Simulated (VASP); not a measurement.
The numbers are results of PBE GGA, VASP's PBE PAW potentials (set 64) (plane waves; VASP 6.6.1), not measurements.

A VASP calculation is set up with these files.

**KPOINTS**
```
Automatic mesh
0
Gamma
10 10 1
0 0 0
```

INCAR:
```
# general
SYSTEM=Al(100) slab
PREC  =Normal
ENCUT =400
LREAL =.FALSE.   # projection in real space or not
LASPH =.TRUE.   # aspherical one-centre terms

# electronic loop
EDIFF =1E-5   # SCF stop (eV)
NELM  =100
NELMIN=4
ALGO  =Normal

# smearing
ISMEAR=1   # Methfessel-Paxton
SIGMA =0.1   # width (eV)

# functional
GGA   =PE

# ions
IBRION=2
NSW   =50   # most ionic steps
ISIF  =2   # forces and stress, cell fixed
EDIFFG=-0.03

# output
LWAVE =.TRUE.
LCHARG=.FALSE.

# other
LDIPOL=.TRUE.
IDIPOL=3
DIPOL =0.5 0.5 0.5
```

**POSCAR**
```
Al(100) slab
1
    2.8537174425    -0.0000000000    -0.0000000000
   -0.0000000000     2.8537174425     0.0000000000
    0.0000000000     0.0000000000    27.0545832619
Al
6
Direct
  0.5000000000   0.0000000000   0.3135360000
  0.0000000000   0.5000000000   0.3881220000
  0.5000000000   0.0000000000   0.4627070000
  0.0000000000   0.5000000000   0.5372930000
  0.5000000000   0.0000000000   0.6118780000
  0.0000000000   0.5000000000   0.6864640000
```

POTCAR, in this order: Al (PBE.64 set). Program: vasp_std.

Question: Estimate the energy per atom (σ→0), band gap (on the k-mesh).

Answer: 
The energy per atom (σ→0) is -3.592 eV/atom and the band gap (on the k-mesh) is none (metal, semimetal or under 0.01 eV).

File OSZICAR:
```
...
DAV:   5    -0.215523210032E+02   -0.10052E-05   -0.95473E-06   334   0.256E-02
  10 F= -.21552321E+02 E0= -.21551180E+02  d E =-.188745E-02
       N       E                     dE             d eps       ncg     rms          rms(c)
DAV:   1    -0.215526395889E+02   -0.31959E-03   -0.14586E-02   594   0.852E-01    0.387E-02
DAV:   2    -0.215526796289E+02   -0.40040E-04   -0.14323E-03   637   0.281E-01    0.429E-02
DAV:   3    -0.215526334006E+02    0.46228E-04   -0.29032E-04   683   0.116E-01    0.245E-02
DAV:   4    -0.215526369484E+02   -0.35478E-05   -0.35537E-05   573   0.445E-02
  11 F= -.21552637E+02 E0= -.21551677E+02  d E =-.220339E-02
```

The cell is a thin slab with vacuum, built from Al (fcc): (100) face.
